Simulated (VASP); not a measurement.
Level of theory: LDA (Ceperley-Alder, Perdew-Zunger), VASP's LDA PAW potentials (set 64) (plane waves; VASP 6.6.1).

VASP input:

**KPOINTS**
```
Automatic mesh
0
Gamma
7 7 2
0 0 0
```

POSCAR:
```
MoSe2
1
    1.6251091561    -2.8147720325    -0.0000000000
    1.6251091561     2.8147720325     0.0000000000
    0.0000000000     0.0000000000    12.7050750109
Mo Se
2 4
Direct
  0.3333330000   0.6666670000   0.2500000000
  0.6666670000   0.3333330000   0.7500000000
  0.3333330000   0.6666670000   0.8806838974
  0.6666670000   0.3333330000   0.3806838974
  0.6666670000   0.3333330000   0.1193161026
  0.3333330000   0.6666670000   0.6193161026
```

### INCAR
```
EDIFF  =  1E-8   ! SCF stop (eV)
LASPH  =  .True.   ! aspherical one-centre terms
LCHARG  =  .False.
ALGO  =  Normal   ! blocked Davidson
IBRION  =  1
ISMEAR  =  0   ! Gaussian
ENCUT  =  400   ! plane-wave cut-off (eV)
EDIFFG  =  -0.001
NSW  =  30   ! most ionic steps
LWAVE  =  .False.
LREAL  =  .False.   ! projection in real space or not
PREC  =  Accurate
SYSTEM  =  MoSe2
NELM  =  100
ISIF  =  2   ! forces and stress, cell fixed
SIGMA  =  0.05   ! width (eV)
LMAXMIX  =  4   ! l cut-off of mixed one-centre charges
```

POTCAR, in this order: Mo_sv Se (LDA.64 set). Program: vasp_std.

What VASP printed:

OSZICAR:
```
       N       E                     dE             d eps       ncg     rms          rms(c)
DAV:   1     0.392828730979E+03    0.39283E+03   -0.25404E+04  1144   0.128E+03
DAV:   2    -0.223633062725E+02   -0.41519E+03   -0.40479E+03  1188   0.362E+02
DAV:   3    -0.467869727388E+02   -0.24424E+02   -0.24240E+02  1300   0.731E+01
DAV:   4    -0.472710520638E+02   -0.48408E+00   -0.48298E+00  1168   0.981E+00
DAV:   5    -0.472809648404E+02   -0.99128E-02   -0.99084E-02  1256   0.128E+00    0.276E+01
DAV:   6    -0.459381940828E+02    0.13428E+01   -0.14502E+01  1166   0.212E+01    0.759E+00
DAV:   7    -0.456043111546E+02    0.33388E+00   -0.86714E+00  1119   0.145E+01    0.724E+00
DAV:   8    -0.452690019102E+02    0.33531E+00   -0.14187E+00  1238   0.650E+00    0.173E+00
DAV:   9    -0.452710103946E+02   -0.20085E-02   -0.12252E-01  1295   0.164E+00    0.820E-01
DAV:  10    -0.452661688145E+02    0.48416E-02   -0.26739E-02  1252   0.983E-01    0.102E-01
DAV:  11    -0.452662435340E+02   -0.74720E-04   -0.91640E-04  1245   0.166E-01    0.404E-02
DAV:  12    -0.452662356020E+02    0.79321E-05   -0.56061E-05  1221   0.400E-02    0.230E-02
DAV:  13    -0.452662335664E+02    0.20355E-05   -0.43735E-05  1301   0.369E-02    0.145E-02
DAV:  14    -0.452662326785E+02    0.88798E-06   -0.62592E-06  1256   0.151E-02    0.108E-03
DAV:  15    -0.452662327055E+02   -0.27036E-07   -0.18336E-07  1079   0.198E-03    0.111E-03
DAV:  16    -0.452662326984E+02    0.71241E-08   -0.27543E-08   883   0.102E-03
   1 F= -.45266233E+02 E0= -.45266233E+02  d E =-.452662E+02
       N       E                     dE             d eps       ncg     rms          rms(c)
DAV:   1    -0.452662368929E+02   -0.41874E-05   -0.43580E-04  1041   0.795E-02    0.150E-02
DAV:   2    -0.452662384557E+02   -0.15628E-05   -0.20401E-05  1174   0.180E-02    0.939E-03
DAV:   3    -0.452662384297E+02    0.26069E-07   -0.20777E-07  1057   0.233E-03    0.503E-03
DAV:   4    -0.452662384203E+02    0.93432E-08   -0.48065E-08  1039   0.109E-03
   2 F= -.45266238E+02 E0= -.45266238E+02  d E =-.572194E-05
       N       E                     dE             d eps       ncg     rms          rms(c)
DAV:   1    -0.452662385104E+02   -0.80738E-07   -0.12304E-05  1034   0.134E-02    0.263E-03
DAV:   2    -0.452662385541E+02   -0.43729E-07   -0.56988E-07  1053   0.295E-03    0.157E-03
DAV:   3    -0.452662385538E+02    0.36380E-09   -0.56846E-09   706   0.425E-04
   3 F= -.45266239E+02 E0= -.45266239E+02  d E =-.133446E-06
```

### OUTCAR
```
------------------------ aborting loop because EDIFF is reached ----------------------------------------
  FORCE on cell =-STRESS in cart. coord.  units (eV):
  Direction    XX          YY          ZZ          XY          YZ          ZX
  --------------------------------------------------------------------------------------
  Total       -0.0369977     -0.0369977     -0.0394534     -0.0000000      0.0000000      0.0000000
  in kB       -0.5099791     -0.5099792     -0.5438288     -0.0000000      0.0000000      0.0000000
  external PRESSURE =      -0.5212623 kB  Pullay stress =       0.0000000 kB
  volume of cell :      116.23
      direct lattice vectors                 reciprocal lattice vectors
     1.625109156 -2.814772033  0.000000000     0.307671640 -0.177634279  0.000000000
     1.625109156  2.814772033  0.000000000     0.307671640  0.177634279  0.000000000
     0.000000000  0.000000000 12.705075011     0.000000000  0.000000000  0.078708705
  FREE ENERGIE OF THE ION-ELECTRON SYSTEM (eV)
  ---------------------------------------------------
  free  energy   TOTEN  =       -45.2662385538 eV

  energy  without entropy=      -45.2662385538  energy(sigma->0) =      -45.26623855

 reached required accuracy - stopping structural energy minimisation
```
(Selected blocks of OUTCAR.)

### CONTCAR
```
MoSe2
   1.00000000000000
     1.6251091561000000   -2.8147720325000001    0.0000000000000000
     1.6251091561000000    2.8147720325000001    0.0000000000000000
     0.0000000000000000    0.0000000000000000   12.7050750108999999
  Mo              Se
     2     4
Direct
     0.3333330000000032    0.6666669999999968    0.2500000000000000
     0.6666669999999968    0.3333330000000032    0.7500000000000000
     0.3333330000000032    0.6666669999999968    0.8807156114500508
     0.6666669999999968    0.3333330000000032    0.3807156114500508
     0.6666669999999968    0.3333330000000032    0.1192843885499491
     0.3333330000000032    0.6666669999999968    0.6192843885499492
```

The compound is MoSe2 in the 2H layered structure. This run relaxes the ions in a fixed cell. Symmetry was kept, so distortions that lower it aren't found. The start is the result of an earlier pass.
